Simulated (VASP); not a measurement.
# Mg5Au3 (R-3m) in VASP: a series of runs, part 2 of 2

VASP 6.6.1.

**4. Relaxation of cell and atoms, LDA**

This run uses another cell than the first one, of 20.68 Å³/atom.

INCAR reads:

```
PREC = Accurate
ENCUT = 600
EDIFF = 1E-7
ISMEAR = -1
SIGMA = 0.05
LREAL = F
LASPH = T
NELM = 120
ALGO = Normal
ISIF = 3
LWAVE = F
LCHARG = F
IBRION = 2
NSW = 60
EDIFFG = -0.03
GGA_COMPAT = F
NELMIN = 4
```

KPOINTS reads:

```
Automatic mesh
0
Gamma
  5 5 5
```

POSCAR reads:

```
Mg5Au3
1.0
    0.0000000000      4.3575000000      4.3575000000
    4.3575000000      0.0000000000      4.3575000000
    4.3575000000      4.3575000000      0.0000000000
Mg Au
5 3
Direct
    0.0000000000      0.0000000000      0.0000000000
    0.0000000000      0.0000000000      0.5000000000
    0.0000000000      0.5000000000      0.0000000000
    0.0000000000      0.5000000000      0.5000000000
    0.5000000000      0.0000000000      0.5000000000
    0.5000000000      0.0000000000      0.0000000000
    0.5000000000      0.5000000000      0.0000000000
    0.5000000000      0.5000000000      0.5000000000
```

Potentials or basis: VASP PAW LDA potentials, release 64 (Mg, Au).

On the command line:

```sh
> cat potpaw_LDA.64/Mg/POTCAR potpaw_LDA.64/Au/POTCAR > POTCAR
> mpirun -np 1 vasp_std > vasp.out
```

OUTCAR:

```text
PREC = Accurate
   ENCUT = 600
   EDIFF = 1E-7
   ISMEAR = -1
   LREAL = F
   LASPH = T
   NELM = 120
   ISIF = 3
   IBRION = 2
   NSW = 60
   EDIFFG = -0.03
   NELMIN = 4

 ion  position               nearest neighbor table
   1  0.000  0.000  0.000-   2 3.08   3 3.08   6 3.08   2 3.08   4 3.08   5 3.08   3 3.08   4 3.08
                             7 3.08   5 3.08   6 3.08   7 3.08
   2  0.000  0.000  0.500-   1 3.08   4 3.08   5 3.08   1 3.08   3 3.08   6 3.08   3 3.08   4 3.08
                             8 3.08   5 3.08   6 3.08   8 3.08
   3  0.000  0.500  0.000-   1 3.08   4 3.08   7 3.08   2 3.08   4 3.08   8 3.08   1 3.08   2 3.08
                             6 3.08   6 3.08   7 3.08   8 3.08
   4  0.000  0.500  0.500-   2 3.08   3 3.08   8 3.08   1 3.08   3 3.08   7 3.08   1 3.08   2 3.08
                             5 3.08   5 3.08   7 3.08   8 3.08
   5  0.500  0.000  0.500-   2 3.08   6 3.08   8 3.08   1 3.08   6 3.08   7 3.08   4 3.08   7 3.08
                             8 3.08   1 3.08   2 3.08   4 3.08
   6  0.500  0.000  0.000-   1 3.08   5 3.08   7 3.08   2 3.08   5 3.08   8 3.08   3 3.08   7 3.08
                             8 3.08   1 3.08   2 3.08   3 3.08
   7  0.500  0.500  0.000-   3 3.08   6 3.08   8 3.08   4 3.08   5 3.08   8 3.08   1 3.08   5 3.08
                             6 3.08   1 3.08   3 3.08   4 3.08
   8  0.500  0.500  0.500-   4 3.08   5 3.08   7 3.08   3 3.08   6 3.08   7 3.08   2 3.08   5 3.08
                             6 3.08   2 3.08   3 3.08   4 3.08

  LATTYP: Found a face centered cubic cell.
 ALAT       =     8.7150000000

  Lattice vectors:

 A1 = (   0.0000000000,   4.3575000000,   4.3575000000)
 A2 = (   4.3575000000,   0.0000000000,   4.3575000000)
 A3 = (   4.3575000000,   4.3575000000,   0.0000000000)

Analysis of symmetry for initial positions (statically):
=====================================================================
 Subroutine PRICEL returns:
 Original cell was already a primitive cell.

 Routine SETGRP: Setting up the symmetry group for a
 face centered cubic supercell.

 Subroutine GETGRP returns: Found 12 space group operations
 (whereof  4 operations were pure point group operations)
 out of a pool of 48 trial point group operations.

The static configuration has the point symmetry C_2h.
 The point group associated with its full space group is D_3d.

Analysis of symmetry for dynamics (positions and initial velocities):
=====================================================================
 Subroutine PRICEL returns:
 Original cell was already a primitive cell.

 Routine SETGRP: Setting up the symmetry group for a
 face centered cubic supercell.

 Subroutine GETGRP returns: Found 12 space group operations
 (whereof  4 operations were pure point group operations)
 out of a pool of 48 trial point group operations.

The dynamic configuration has the point symmetry C_2h.
 The point group associated with its full space group is D_3d.

 Subroutine INISYM returns: Found 12 space group operations
 (whereof  4 operations are pure point group operations),
 and found     1 'primitive' translations

----------------------------------------------------------------------------------------

                                     Primitive cell

  volume of cell :     165.4787

  direct lattice vectors                    reciprocal lattice vectors
     0.000000000  4.357500000  4.357500000    -0.114744693  0.114744693  0.114744693
     4.357500000  0.000000000  4.357500000     0.114744693 -0.114744693  0.114744693
     4.357500000  4.357500000  0.000000000     0.114744693  0.114744693 -0.114744693

  length of vectors
     6.162435598  6.162435598  6.162435598     0.198743638  0.198743638  0.198743638

  position of ions in fractional coordinates (direct lattice)
     0.000000000  0.000000000  0.000000000
     0.000000000  0.000000000  0.500000000
     0.000000000  0.500000000  0.000000000
[... 31 lines left out ...]

  Length of vectors
     0.039748728  0.039748728  0.039748728

  Shift w.r.t. Gamma in fractional coordinates (k-lattice)
     0.000000000  0.000000000  0.000000000

 Subroutine IBZKPT returns following result:
 ===========================================

 Found     19 irreducible k-points:

 Following reciprocal coordinates:
            Coordinates               Weight
  0.000000  0.000000  0.000000      1.000000
  0.200000  0.000000  0.000000      2.000000
  0.000000  0.200000  0.000000      6.000000
  0.400000  0.000000  0.000000      2.000000
  0.000000  0.400000  0.000000      6.000000
  0.200000  0.200000  0.000000      6.000000
[... 11 lines left out ...]
 -0.400000  0.400000  0.200000     12.000000
  0.200000 -0.400000  0.400000     12.000000
   k-points           NKPTS =     19   k-points in BZ     NKDIM =     19   number of bands    NBANDS=     26
   number of dos      NEDOS =    301   number of ions     NIONS =      8
   total plane-waves  NPLWV = 125000
   dimension x,y,z NGX =    50 NGY =   50 NGZ =   50
   dimension x,y,z NGXF=   100 NGYF=  100 NGZF=  100
   ions per type =               5   3
   NGX,Y,Z   is equivalent  to a cutoff of  13.49, 13.49, 13.49 a.u.
   NGXF,Y,Z  is equivalent  to a cutoff of  26.98, 26.98, 26.98 a.u.
 SYSTEM =  unknown system
   PREC   = accura    normal or accurate (medium, high low for compatibility)
   ISTART =      0    job   : 0-new  1-cont  2-samecut
   ICHARG =      2    charge: 1-file 2-atom 10-const
   ISPIN  =      1    spin polarized calculation?
   LNONCOLLINEAR =      F non collinear calculations
   LSORBIT =      F    spin-orbit coupling
   LASPH  =      T    aspherical Exc in radial PAW
   ENCUT  =  600.0 eV  44.10 Ry    6.64 a.u.  12.31 12.31 12.31*2*pi/ulx,y,z
   NELM   =    120;   NELMIN=  4; NELMDL= -5     # of ELM steps
   EDIFF  = 0.1E-06   stopping-criterion for ELM
   LREAL  =      F    real-space projection
   EDIFFG = -.3E-01   stopping-criterion for IOM
   NSW    =     60    number of steps for IOM
   IBRION =      2    ionic relax: 0-MD 1-quasi-New 2-CG
   NFREE  =      1    steps in history (QN), initial steepest desc. (CG)
   ISIF   =      3    stress and relaxation
   ISYM   =      2    0-nonsym 1-usesym 2-fastsym
   POTIM  = 0.5000    time-step for ionic-motion
   TEBEG  =    0.0;   TEEND  =   0.0 temperature during run
   PSTRESS=    0.0 pullay stress
   NELECT =      43.0000    total number of electrons
   NUPDOWN=      -1.0000    fix difference up-down
   EMIN   =  10.00;   EMAX   =-10.00  energy-range for DOS
   EFERMI =   0.00;   METHOD = LEGACY
   ISMEAR =    -1;   SIGMA  =   0.05  broadening in eV -4-tet -1-fermi 0-gaus
   EFERMI_NEDOS =   21; number of points for ismear=-14 and -15
   IALGO  =     38    algorithm
   IMIX   =      4    mixing-type and parameters
     AMIX     =   0.40;   BMIX     =  1.00
     AMIX_MAG =   1.60;   BMIX_MAG =  1.00
  volume/ion in A,a.u.               =      20.68       139.59
  Fermi-wavevector in a.u.,A,eV,Ry     =   1.044681  1.974160 14.848825  1.091358
  Thomas-Fermi vector in A             =   2.179444
   LORBIT       =      0    0 simple, 1 ext, 2 COOP (PROOUT), +10 PAW based schemes
   GGA     = CA    functional components
   LHFCALC =     F    Hartree Fock is set to
   AEXX    =    0.0000 exact exchange contribution
   IVDW    =     0    specifies the selected vdW correction
   LEPSILON=     F    determine dielectric tensor
   LRPA    =     F    only Hartree local field effects (RPA)
 conjugate gradient relaxation of ions
 non-spin polarized calculation
  energy-cutoff  :      600.00
  volume of cell :      165.48
 maximum number of plane-waves:      5577
 NGX is ok and might be reduce to    50
   NGX = 25   NGY = 25   NGZ = 25

--------------------------------------- Ionic step        1  -------------------------------------------

 number of electron      43.0000001 magnetization

 Free energy of the ion-electron system (eV)
  ---------------------------------------------------
  ext. energy  EPLUGINS =         0.00000000
  ---------------------------------------------------
  free energy    TOTEN  =       -24.31382186 eV

  energy without entropy =      -24.29742330  energy(sigma->0) =      -24.30562258

 E-fermi :   4.3344     XC(G=0): -10.0774

 val. band max:        4.2551444432   @ k =   0.0000  -0.2000   0.2000
 cond. band min:       4.3543445402   @ k =   0.2000   0.0000  -0.4000
 fundamental gap:      0.0992000970
 Fermi energy:         4.3344150371

 k-point     1 :       0.0000    0.0000    0.0000
  band No.  band energies     occupation
      1      -3.4198      2.00000
      2      -1.1425      2.00000
      3      -0.8120      2.00000
      4      -0.7427      2.00000
      5      -0.7427      2.00000
      6      -0.6103      2.00000
[... 707 lines left out ...]
--------------------------------------- Ionic step        5  -------------------------------------------

 number of electron      43.0000004 magnetization

 Free energy of the ion-electron system (eV)
  ---------------------------------------------------
  ext. energy  EPLUGINS =         0.00000000
  ---------------------------------------------------
  free energy    TOTEN  =       -25.28234644 eV

  energy without entropy =      -25.26595209  energy(sigma->0) =      -25.27414927

 E-fermi :   5.9158     XC(G=0): -10.8078

 val. band max:        5.7751248827   @ k =   0.2000  -0.4000   0.4000
 cond. band min:       5.9311934717   @ k =   0.2000   0.0000  -0.4000
 fundamental gap:      0.1560685890
 Fermi energy:         5.9157904518

 k-point     1 :       0.0000    0.0000    0.0000
  band No.  band energies     occupation
      1      -2.9950      2.00000
      2      -0.5785      2.00000
      3      -0.1877      2.00000
      4      -0.0975      2.00000
      5      -0.0975      2.00000
      6       0.1211      2.00000
[... 575 lines left out ...]
  FREE ENERGIE OF THE ION-ELECTRON SYSTEM (eV)
  ---------------------------------------------------
  free  energy   TOTEN  =       -25.2823464372 eV

  energy  without entropy=      -25.2659520933  energy(sigma->0) =      -25.27414927

 reached required accuracy - stopping structural energy minimisation
```

It took 4.2 min on 1 thread of Intel Xeon 6975P-C (Granite Rapids), shared host; peak memory 0.33 GiB.

What came out:

```yaml
Free_energy: -25.2823 eV
Relaxed_volume: 17.49 Å³/atom
Relaxed_cell: a = 5.729 Å, b = 5.932 Å, c = 5.932 Å, α = 60.00°, β = 58.82°, γ = 58.82°
Space_group_after_relaxing_to_0.1_Å: R-3m (No. 166)
Energy_gained_by_relaxing: 121.1 meV/atom
Ionic_steps: 5
Pressure_after_relaxing: 0.2 GPa
Band_gap_on_the_k_mesh: zero (an odd number of electrons rules out a gap without spin polarisation)
```

The path:
```
step  energy change (eV)  largest force (eV/Å)  pressure (GPa)  volume (Å³)
   1              0.0000                0.0000           -9.40       165.48
   2             -0.9386                0.0000            1.36       138.03
   3             -0.9435                0.0000            0.36       139.58
   4             -0.9659                0.0000            0.24       139.83
   5             -0.9685                0.0000            0.22       139.94
```

Final structure:
```
Mg Au
1.0
     0.14451    4.04972    4.04972
     4.19423    0.00000    4.19423
     4.19423    4.19423    0.00000
Mg Au
5 3
Direct
  0.00000 0.00000 0.00000
  0.00000 0.00000 0.50000
  0.00000 0.50000 0.00000
  0.00000 0.50000 0.50000
  0.50000 0.00000 0.50000
  0.50000 0.00000 0.00000
  0.50000 0.50000 0.00000
  0.50000 0.50000 0.50000
```

Caveat: the volume moved by over 15 % at a fixed basis, so the end points are rough; the highest band is partly filled, so the run has too few bands; spin-orbit coupling is left out, which moves the levels of the heavy elements.

**5. The runs side by side**

| task | cell | gap on the mesh (eV) | pressure (GPa) | relaxed volume (Å³/atom) |
| --- | --- | --- | --- | --- |
| single point | a = 5.952, b = 5.952, c = 5.744 Å, angles 58.8, 58.8, 60.0°, 8 atoms, atomic positions A | none | -0.5 | - |
| relaxation of cell and atoms | relaxed from a = 6.162 Å, angles 60.0°, 8 atoms, atomic positions A | none | 0.2 | 17.49 |
| relaxation of cell and atoms | relaxed from a = 6.162 Å, angles 60.0°, 8 atoms, atomic positions B | none | 0.2 | 17.49 |

Alike in all rows: level LDA; potentials or basis VASP PAW LDA potentials, release 64 (Mg, Au); no spin polarisation; k mesh 5 × 5 × 5; cutoff (eV) 600; smearing fermi-dirac 0.05 eV.

Caveats: spin-orbit coupling is left out, which moves the levels of the heavy elements; the volume moved by over 15 % at a fixed basis, so the end points are rough (at least some runs); the highest band is partly filled, so the run has too few bands (at least some runs).

Total energies depend on the potentials used, so only differences within one code and one set of settings carry meaning.

The gap in the log of VASP goes by the Fermi energy; the results here count the filled bands.